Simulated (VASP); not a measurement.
OSZICAR of a VASP run on IrO2 (rutile):

**OSZICAR**
```
       N       E                     dE             d eps       ncg     rms          rms(c)
DAV:   1     0.483449478717E+03    0.48345E+03   -0.21627E+04  4508   0.167E+03
DAV:   2     0.124310571982E+02   -0.47102E+03   -0.46140E+03  4599   0.478E+02
DAV:   3    -0.477934872809E+02   -0.60225E+02   -0.58905E+02  6668   0.164E+02
DAV:   4    -0.501564101064E+02   -0.23629E+01   -0.23313E+01  5493   0.318E+01
DAV:   5    -0.502302336034E+02   -0.73823E-01   -0.73642E-01  6074   0.586E+00    0.488E+01
DAV:   6    -0.430885127116E+02    0.71417E+01   -0.52770E+01  6780   0.638E+01    0.226E+01
DAV:   7    -0.423681774118E+02    0.72034E+00   -0.66127E+00  6849   0.305E+01    0.148E+01
DAV:   8    -0.422595028439E+02    0.10867E+00   -0.64681E-01  7158   0.885E+00    0.948E-01
DAV:   9    -0.422560126223E+02    0.34902E-02   -0.30514E-02  5548   0.135E+00    0.467E-01
DAV:  10    -0.422540462312E+02    0.19664E-02   -0.69361E-03  6193   0.100E+00    0.137E-01
DAV:  11    -0.422539721788E+02    0.74052E-04   -0.12671E-03  5357   0.250E-01    0.510E-02
DAV:  12    -0.422539756608E+02   -0.34820E-05   -0.79681E-05  6657   0.124E-01    0.338E-02
DAV:  13    -0.422539764651E+02   -0.80435E-06   -0.16096E-05  5529   0.310E-02    0.421E-03
DAV:  14    -0.422539763521E+02    0.11306E-06   -0.57536E-07  5744   0.601E-03    0.207E-03
DAV:  15    -0.422539763597E+02   -0.76147E-08   -0.13147E-07  3240   0.514E-03
   1 F= -.43721966E+02 E0= -.43721966E+02  d E =0.000000E+00
```

Question: Which electronic solver shows in the log?

Answer: It is blocked Davidson (ALGO = Normal, or the opening steps of other solvers). The INCAR had ALGO = Normal.

Question: Can the final energy be trusted as converged?

Answer: The run converged. It stopped with EDIFF = 1E-7, NELM = 100 (PBE GGA with D3 dispersion (Becke-Johnson damping), plane waves, VASP's PBE PAW potentials (set 64)).

The compound is IrO2 in the rutile structure. It was relaxed first.
